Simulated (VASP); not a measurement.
Method: PBE GGA, VASP's PBE PAW potentials (set 64) (plane waves; VASP).

VASP ran on this input.

### QPOINTS
```
k-points along high-symmetry lines
13
Line-mode
Cartesian
  0.000000   0.000000   0.000000 ! GAMMA
  0.000000   0.249479   0.000000 ! X

  0.000000   0.249479   0.000000 ! X
  0.062370   0.249479   0.062370 ! U

  0.187109   0.187109   0.000000 ! K
  0.000000   0.000000   0.000000 ! GAMMA

  0.000000   0.000000   0.000000 ! GAMMA
  0.124740   0.124740   0.124740 ! L

  0.124740   0.124740   0.124740 ! L
  0.124740   0.249479   0.000000 ! W

  0.124740   0.249479   0.000000 ! W
  0.000000   0.249479   0.000000 ! X
```

**INCAR**
```
SYSTEM = Al
PREC = Accurate; ENCUT = 400; LREAL = .FALSE.
LASPH = .TRUE.
EDIFF = 1E-7; NELM = 100; ALGO = Normal
ISMEAR = 1; SIGMA = 0.1
GGA = PE
IBRION = 6; NSW = 1; ISIF = 2
POTIM = 0.015; NFREE = 2
LWAVE = .FALSE.; LCHARG = .FALSE.
LPHON_DISPERSION = .TRUE.
```

### POSCAR
```
Al
1
    0.0000000000     8.0167025548     8.0167025548
    8.0167025548     0.0000000000     8.0167025548
    8.0167025548     8.0167025548     0.0000000000
Al
64
Direct
  0.0000000000   0.0000000000   0.0000000000
  0.0000000000   0.0000000000   0.2500000000
  0.0000000000   0.0000000000   0.5000000000
  0.0000000000   0.0000000000   0.7500000000
  0.0000000000   0.2500000000   0.0000000000
  0.0000000000   0.2500000000   0.2500000000
  0.0000000000   0.2500000000   0.5000000000
  0.0000000000   0.2500000000   0.7500000000
  0.0000000000   0.5000000000   0.0000000000
  0.0000000000   0.5000000000   0.2500000000
  0.0000000000   0.5000000000   0.5000000000
  0.0000000000   0.5000000000   0.7500000000
  0.0000000000   0.7500000000   0.0000000000
  0.0000000000   0.7500000000   0.2500000000
  0.0000000000   0.7500000000   0.5000000000
  0.0000000000   0.7500000000   0.7500000000
  0.2500000000   0.0000000000   0.0000000000
  0.2500000000   0.0000000000   0.2500000000
  0.2500000000   0.0000000000   0.5000000000
  0.2500000000   0.0000000000   0.7500000000
  0.2500000000   0.2500000000   0.0000000000
  0.2500000000   0.2500000000   0.2500000000
  0.2500000000   0.2500000000   0.5000000000
  0.2500000000   0.2500000000   0.7500000000
  0.2500000000   0.5000000000   0.0000000000
  0.2500000000   0.5000000000   0.2500000000
  0.2500000000   0.5000000000   0.5000000000
  0.2500000000   0.5000000000   0.7500000000
  0.2500000000   0.7500000000   0.0000000000
  0.2500000000   0.7500000000   0.2500000000
  0.2500000000   0.7500000000   0.5000000000
  0.2500000000   0.7500000000   0.7500000000
  0.5000000000   0.0000000000   0.0000000000
  0.5000000000   0.0000000000   0.2500000000
  0.5000000000   0.0000000000   0.5000000000
  0.5000000000   0.0000000000   0.7500000000
  0.5000000000   0.2500000000   0.0000000000
  0.5000000000   0.2500000000   0.2500000000
  0.5000000000   0.2500000000   0.5000000000
  0.5000000000   0.2500000000   0.7500000000
  0.5000000000   0.5000000000   0.0000000000
  0.5000000000   0.5000000000   0.2500000000
  0.5000000000   0.5000000000   0.5000000000
  0.5000000000   0.5000000000   0.7500000000
  0.5000000000   0.7500000000   0.0000000000
  0.5000000000   0.7500000000   0.2500000000
  0.5000000000   0.7500000000   0.5000000000
  0.5000000000   0.7500000000   0.7500000000
  0.7500000000   0.0000000000   0.0000000000
  0.7500000000   0.0000000000   0.2500000000
  0.7500000000   0.0000000000   0.5000000000
  0.7500000000   0.0000000000   0.7500000000
  0.7500000000   0.2500000000   0.0000000000
  0.7500000000   0.2500000000   0.2500000000
  0.7500000000   0.2500000000   0.5000000000
  0.7500000000   0.2500000000   0.7500000000
  0.7500000000   0.5000000000   0.0000000000
  0.7500000000   0.5000000000   0.2500000000
  0.7500000000   0.5000000000   0.5000000000
  0.7500000000   0.5000000000   0.7500000000
  0.7500000000   0.7500000000   0.0000000000
  0.7500000000   0.7500000000   0.2500000000
  0.7500000000   0.7500000000   0.5000000000
  0.7500000000   0.7500000000   0.7500000000
```

### KPOINTS
```
Automatic
0
G
 3 3 3
```

POTCAR, in this order: Al (PBE.64 set). Program: vasp_std.

The resulting files:

### OSZICAR
```
       N       E                     dE             d eps       ncg     rms          rms(c)
DAV:   1     0.226701254788E+03    0.22670E+03   -0.57647E+04  1032   0.974E+02
DAV:   2    -0.212712075316E+03   -0.43941E+03   -0.41346E+03  1197   0.139E+02
DAV:   3    -0.240716019839E+03   -0.28004E+02   -0.26248E+02  1271   0.281E+01
DAV:   4    -0.241433897917E+03   -0.71788E+00   -0.70528E+00  1168   0.446E+00
DAV:   5    -0.241446273663E+03   -0.12376E-01   -0.12346E-01  1184   0.613E-01    0.107E+01
DAV:   6    -0.240623664949E+03    0.82261E+00   -0.91691E-02  1167   0.723E-01    0.626E+00
DAV:   7    -0.240025233313E+03    0.59843E+00   -0.22625E-01  1128   0.106E+00    0.877E-01
DAV:   8    -0.240018781538E+03    0.64518E-02   -0.41819E-03  1208   0.139E-01    0.113E-01
DAV:   9    -0.240018672271E+03    0.10927E-03   -0.64392E-05  1152   0.169E-02    0.186E-02
DAV:  10    -0.240018627475E+03    0.44796E-04   -0.83403E-07  1176   0.234E-03    0.289E-02
DAV:  11    -0.240018630502E+03   -0.30275E-05   -0.52271E-08   695   0.540E-04    0.269E-03
DAV:  12    -0.240018630345E+03    0.15658E-06   -0.40472E-09   656   0.169E-04    0.113E-04
DAV:  13    -0.240018630673E+03   -0.32737E-06   -0.96981E-10   613   0.612E-05    0.165E-04
DAV:  14    -0.240018630715E+03   -0.42193E-07   -0.10276E-10   621   0.260E-05
   1 F= -.24001863E+03 E0= -.24003582E+03  d E =0.515795E-01
 Found     1 degrees of freedom:
       N       E                     dE             d eps       ncg     rms          rms(c)
DAV:   1    -0.240018083950E+03    0.54672E-03   -0.26195E-02  1585   0.380E-01    0.534E-02
DAV:   2    -0.240018063990E+03    0.19959E-04   -0.10082E-03  1720   0.751E-02    0.317E-02
DAV:   3    -0.240018056593E+03    0.73973E-05   -0.44650E-05  1742   0.148E-02    0.184E-02
DAV:   4    -0.240018054772E+03    0.18212E-05   -0.71132E-06  1743   0.529E-03    0.832E-03
DAV:   5    -0.240018054860E+03   -0.88035E-07   -0.10734E-06  1783   0.217E-03    0.218E-03
DAV:   6    -0.240018054881E+03   -0.21131E-07   -0.53544E-08   917   0.539E-04
   2 F= -.24001805E+03 E0= -.24003524E+03  d E =0.515631E-01
       N       E                     dE             d eps       ncg     rms          rms(c)
DAV:   1    -0.240018209093E+03   -0.15423E-03   -0.93752E-02  1558   0.666E-01    0.101E-01
DAV:   2    -0.240018090628E+03    0.11847E-03   -0.37163E-03  1720   0.142E-01    0.614E-02
DAV:   3    -0.240018061071E+03    0.29557E-04   -0.18020E-04  1783   0.294E-02    0.344E-02
DAV:   4    -0.240018054424E+03    0.66463E-05   -0.28003E-05  1744   0.105E-02    0.152E-02
DAV:   5    -0.240018054807E+03   -0.38226E-06   -0.38095E-06  1798   0.414E-03    0.417E-03
DAV:   6    -0.240018054882E+03   -0.75047E-07   -0.19182E-07  1200   0.101E-03
   3 F= -.24001805E+03 E0= -.24003524E+03  d E =0.515631E-01
```

OUTCAR:
```
------------------------ aborting loop because EDIFF is reached ----------------------------------------
  FORCE on cell =-STRESS in cart. coord.  units (eV):
  Direction    XX          YY          ZZ          XY          YZ          ZX
  --------------------------------------------------------------------------------------
  Total       14.4306516     14.4302935     14.4302935      0.0000000      0.0000000      0.0000000
  in kB       22.4377454     22.4371887     22.4371887      0.0000000      0.0000000      0.0000000
  external PRESSURE =      22.4373743 kB  Pullay stress =       0.0000000 kB
  volume of cell :     1030.43
      direct lattice vectors                 reciprocal lattice vectors
     0.000000000  8.016702555  8.016702555    -0.062369783  0.062369783  0.062369783
     8.016702555  0.000000000  8.016702555     0.062369783 -0.062369783  0.062369783
     8.016702555  8.016702555  0.000000000     0.062369783  0.062369783 -0.062369783
 POSITION                                       TOTAL-FORCE (eV/Angst)
 -----------------------------------------------------------------------------------
     -0.01500      0.00000      0.00000         0.076850     -0.000000     -0.000000
      2.00418      2.00418      0.00000        -0.010621     -0.009806     -0.000000
      4.00835      4.00835      0.00000        -0.000196     -0.000594     -0.000000
      6.01253      6.01253      0.00000        -0.011001     -0.010319     -0.000000
      2.00418      0.00000      2.00418        -0.010621     -0.000000     -0.009806
      4.00835      2.00418      2.00418         0.000582      0.000173      0.000173
      6.01253      4.00835      2.00418        -0.000391      0.000168      0.000998
      8.01670      6.01253      2.00418         0.002679      0.000051     -0.000051
      4.00835      0.00000      4.00835        -0.000196     -0.000000     -0.000594
      6.01253      2.00418      4.00835        -0.000391      0.000998      0.000168
      8.01670      4.00835      4.00835        -0.001515     -0.000000     -0.000000
     10.02088      6.01253      4.00835        -0.000389      0.000994      0.000186
      6.01253      0.00000      6.01253        -0.011001     -0.000000     -0.010319
      8.01670      2.00418      6.01253         0.002679     -0.000051      0.000051
     10.02088      4.00835      6.01253        -0.000389      0.000186      0.000994
     12.02505      6.01253      6.01253         0.000551      0.000179      0.000179
      0.00000      2.00418      2.00418         0.002679     -0.000051     -0.000051
      2.00418      4.00835      2.00418        -0.000389      0.000186     -0.000994
      4.00835      6.01253      2.00418         0.000551      0.000179     -0.000179
      6.01253      8.01670      2.00418        -0.011001     -0.000000      0.010319
      2.00418      2.00418      4.00835        -0.000389     -0.000994      0.000186
      4.00835      4.00835      4.00835         0.001309     -0.000000     -0.000000
      6.01253      6.01253      4.00835        -0.000391     -0.000998     -0.000168
      8.01670      8.01670      4.00835         0.002406     -0.000000     -0.000001
      4.00835      2.00418      6.01253         0.000551     -0.000179      0.000179
      6.01253      4.00835      6.01253        -0.000391     -0.000168     -0.000998
      8.01670      6.01253      6.01253         0.000290      0.000004      0.000004
     10.02088      8.01670      6.01253        -0.000558     -0.000000     -0.001044
      6.01253      2.00418      8.01670        -0.011001      0.010319     -0.000000
      8.01670      4.00835      8.01670         0.002406     -0.000001     -0.000000
     10.02088      6.01253      8.01670        -0.000558     -0.001044     -0.000000
     12.02505      8.01670      8.01670        -0.001188     -0.000000     -0.000000
      0.00000      4.00835      4.00835        -0.001515     -0.000000     -0.000000
      2.00418      6.01253      4.00835        -0.000389      0.000994     -0.000186
      4.00835      8.01670      4.00835        -0.000196     -0.000000      0.000594
      6.01253     10.02088      4.00835        -0.000391      0.000998     -0.000168
      2.00418      4.00835      6.01253        -0.000389     -0.000186      0.000994
      4.00835      6.01253      6.01253         0.000582     -0.000173     -0.000173
      6.01253      8.01670      6.01253        -0.000554     -0.000000      0.001068
      8.01670     10.02088      6.01253         0.000290     -0.000004      0.000004
      4.00835      4.00835      8.01670        -0.000196      0.000594     -0.000000
      6.01253      6.01253      8.01670        -0.000554      0.001068     -0.000000
      8.01670      8.01670      8.01670        -0.002160     -0.000000     -0.000000
     10.02088     10.02088      8.01670        -0.000558      0.001044     -0.000000
      6.01253      4.00835     10.02088        -0.000391     -0.000168      0.000998
      8.01670      6.01253     10.02088         0.000290      0.000004     -0.000004
     10.02088      8.01670     10.02088        -0.000558     -0.000000      0.001044
     12.02505     10.02088     10.02088         0.000551     -0.000179     -0.000179
      0.00000      6.01253      6.01253         0.002679      0.000051      0.000051
      2.00418      8.01670      6.01253        -0.010621     -0.000000      0.009806
      4.00835     10.02088      6.01253         0.000582      0.000173     -0.000173
      6.01253     12.02505      6.01253        -0.000391      0.000168     -0.000998
      2.00418      6.01253      8.01670        -0.010621      0.009806     -0.000000
      4.00835      8.01670      8.01670        -0.001160     -0.000000     -0.000000
      6.01253     10.02088      8.01670        -0.000554     -0.001068     -0.000000
      8.01670     12.02505      8.01670         0.002406      0.000001     -0.000000
      4.00835      6.01253     10.02088         0.000582     -0.000173      0.000173
      6.01253      8.01670     10.02088        -0.000554     -0.000000     -0.001068
      8.01670     10.02088     10.02088         0.000290     -0.000004     -0.000004
     10.02088     12.02505     10.02088        -0.000389     -0.000186     -0.000994
      6.01253      6.01253     12.02505        -0.000391     -0.000998      0.000168
      8.01670      8.01670     12.02505         0.002406     -0.000000      0.000001
     10.02088     10.02088     12.02505        -0.000389     -0.000994     -0.000186
     12.02505     12.02505     12.02505         0.001309     -0.000000     -0.000000
 -----------------------------------------------------------------------------------
    total drift:                               -0.000036     -0.000000     -0.000000
  FREE ENERGIE OF THE ION-ELECTRON SYSTEM (eV)
  ---------------------------------------------------
  free  energy   TOTEN  =      -240.0180548816 eV

  energy  without entropy=     -240.0696179476  energy(sigma->0) =     -240.03524257
```
(Selected blocks of OUTCAR.)

The cell is a supercell, built from Al (fcc).
